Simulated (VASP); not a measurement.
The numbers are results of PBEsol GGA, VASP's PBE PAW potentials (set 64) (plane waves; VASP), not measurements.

The input files of a VASP run:

### POSCAR
```
BaS2
7.9701830
  0.5721801756  -0.2973995855  -0.0012527538
  0.5721801756   0.2973995855  -0.0012527538
 -0.5234453188   0.0000000000   1.0000000221
Ba S
2 4
Cartesian
  0.4413188459   0.2132822554   0.2487472518
  0.1795961865  -0.2132822554   0.7487472628
 -0.1225403703  -0.0853444322   0.9777803065
  0.7434554026   0.0853444322   0.0197142081
  0.4817327432  -0.0853444322   0.5197142192
  0.1391822891   0.0853444322   0.4777802954
```

**INCAR**
```
# general
SYSTEM =BaS2
PREC   =Accurate
ENCUT  =400
LREAL  =F
LASPH  =T
NBANDS =78

# electronic loop
EDIFF  =1E-7
NELM   =100
ALGO   =Normal
LMAXMIX=4

# smearing
ISMEAR =0
SIGMA  =0.01

# functional
GGA    =PS

# output
LWAVE  =F
LCHARG =F
NEDOS  =1001

# other
LOPTICS=T
CSHIFT =0.1
```

### KPOINTS
```
Automatic mesh
0
Gamma
10 10 5
0 0 0
```

POTCAR, in this order: Ba_sv S (PBE.64 set). Program: vasp_std.

The run wrote:

File OSZICAR:
```
       N       E                     dE             d eps       ncg     rms          rms(c)
DAV:   1     0.205589321282E+03    0.20559E+03   -0.13868E+04 22012   0.397E+02
DAV:   2    -0.194914457723E+02   -0.22508E+03   -0.21298E+03 28236   0.116E+02
DAV:   3    -0.307178458725E+02   -0.11226E+02   -0.10961E+02 28696   0.237E+01
DAV:   4    -0.309741063027E+02   -0.25626E+00   -0.25546E+00 27872   0.323E+00
DAV:   5    -0.309793307639E+02   -0.52245E-02   -0.52237E-02 26610   0.481E-01    0.136E+01
DAV:   6    -0.305842848984E+02    0.39505E+00   -0.13902E-01 26194   0.108E+00    0.829E+00
DAV:   7    -0.305297097219E+02    0.54575E-01   -0.25451E-01 27988   0.118E+00    0.103E+00
DAV:   8    -0.305286362467E+02    0.10735E-02   -0.22672E-02 25994   0.395E-01    0.360E-01
DAV:   9    -0.305293508859E+02   -0.71464E-03   -0.26448E-03 25734   0.109E-01    0.180E-01
DAV:  10    -0.305296277615E+02   -0.27688E-03   -0.17643E-04 26250   0.296E-02    0.697E-02
DAV:  11    -0.305300602958E+02   -0.43253E-03   -0.29272E-04 24500   0.377E-02    0.215E-02
DAV:  12    -0.305300664873E+02   -0.61915E-05   -0.93185E-06 28250   0.729E-03    0.128E-02
DAV:  13    -0.305300712409E+02   -0.47536E-05   -0.44013E-06 24620   0.449E-03    0.434E-03
DAV:  14    -0.305300711504E+02    0.90574E-07   -0.15901E-07 28330   0.962E-04
   1 F= -.30530071E+02 E0= -.30530071E+02  d E =-.386505E-25
 imaginary and real dielectric function
```

File OUTCAR:
```
------------------------ aborting loop because EDIFF is reached ----------------------------------------
  FORCE on cell =-STRESS in cart. coord.  units (eV):
  Direction    XX          YY          ZZ          XY          YZ          ZX
  --------------------------------------------------------------------------------------
  Total       -0.0137069     -0.0734273      0.0273114      0.0000000      0.0000000      0.0027589
  in kB       -0.1275970     -0.6835304      0.2542406      0.0000000      0.0000000      0.0256822
  external PRESSURE =      -0.1856289 kB  Pullay stress =       0.0000000 kB
  volume of cell :      172.11
      direct lattice vectors                 reciprocal lattice vectors
     4.560380708 -2.370329120 -0.009984677     0.109765766 -0.210941171  0.057456375
     4.560380708  2.370329120 -0.009984677     0.109765766  0.210941171  0.057456375
    -4.171954981  0.000000000  7.970183176     0.000275019  0.000000000  0.125611588
 POSITION                                       TOTAL-FORCE (eV/Angst)
 -----------------------------------------------------------------------------------
      3.51739      1.69990      1.98256        -0.000000      0.016043     -0.000000
      1.43141     -1.69990      5.96765         0.000000     -0.016043      0.000000
     -0.97667     -0.68021      7.79309        -0.024203     -0.011070      0.023380
      5.92548      0.68021      0.15713         0.024203      0.011070     -0.023380
      3.83950     -0.68021      4.14222         0.024203     -0.011070     -0.023380
      1.10931      0.68021      3.80800        -0.024203      0.011070      0.023380
 -----------------------------------------------------------------------------------
    total drift:                                0.000000     -0.000000     -0.000000
  FREE ENERGIE OF THE ION-ELECTRON SYSTEM (eV)
  ---------------------------------------------------
  free  energy   TOTEN  =       -30.5300711504 eV

  energy  without entropy=      -30.5300711504  energy(sigma->0) =      -30.53007115

 plasma frequency squared (from intraband transitions) (eV^2)
  --------------------------------------------------------------------------------------
       0.000       0.000      -0.000
       0.000       0.000       0.000
      -0.000       0.000       0.000

 plasma frequency squared (from interband transitions, int dw w eps(2)(w)) (eV^2)
  --------------------------------------------------------------------------------------
     322.706       0.000       0.000       0.000      -0.418       0.000
       0.000       0.000     320.847       0.000       0.000       0.000
      -0.418      -0.000       0.000       0.000     320.118       0.000
```
(Selected blocks of OUTCAR.)

**OUTCAR**
```
 val. band max:        2.4065210738   @ k =   0.5000   0.0000   0.4000

 cond. band min:       3.8694945956   @ k =   0.5000   0.5000  -0.0000


 Fermi energy:         2.4761697562

 k-point     1 :       0.0000    0.0000    0.0000
  band No.  band energies     occupation
      1     -24.1537      2.00000
      2     -24.1308      2.00000
      3     -12.0094      2.00000
      4     -11.5925      2.00000
      5      -9.4322      2.00000
      6      -9.3982      2.00000
      7      -9.3891      2.00000
      8      -9.3613      2.00000
      9      -9.3330      2.00000
     10      -8.7960      2.00000
     11      -7.2289      2.00000
     12      -7.1110      2.00000
     13      -2.5578      2.00000
     14      -2.5209      2.00000
     15      -1.4527      2.00000
     16      -0.5348      2.00000
     17      -0.1611      2.00000
     18       0.0065      2.00000
     19       1.3172      2.00000
     20       1.5534      2.00000
     21       2.0847      2.00000
     22       2.2147      2.00000
     23       5.0157      0.00000
     24       5.7142      0.00000
     25       5.9221      0.00000
     26       6.4234      0.00000
     27       6.5302      0.00000
     28       6.6375      0.00000
     29       6.8297      0.00000
     30       7.4916      0.00000
     31       7.6494      0.00000
     32       8.6660      0.00000
     33       9.0003      0.00000
     34       9.4648      0.00000
     35       9.5885      0.00000
     36      10.2551      0.00000
     37      10.3960      0.00000
     38      10.5793      0.00000
     39      10.8154      0.00000
     40      11.5251      0.00000
     41      12.3247      0.00000
     42      12.7621      0.00000
     43      13.2330      0.00000
     44      13.5579      0.00000
     45      14.3855      0.00000
     46      14.5620      0.00000
     47      14.7231      0.00000
     48      15.1239      0.00000
     49      15.3017      0.00000
     50      15.7376      0.00000
     51      16.0378      0.00000
...
```

The dielectric response may not be converged in the k-mesh; for small gaps it tends to come out too large. Unless said otherwise, spin-orbit coupling is left out, though it shifts the bands of the heavy elements here.

The structure comes from a computed database's BaS2 entry (C2/c); how it stands against other phases isn't given here. It was relaxed first.
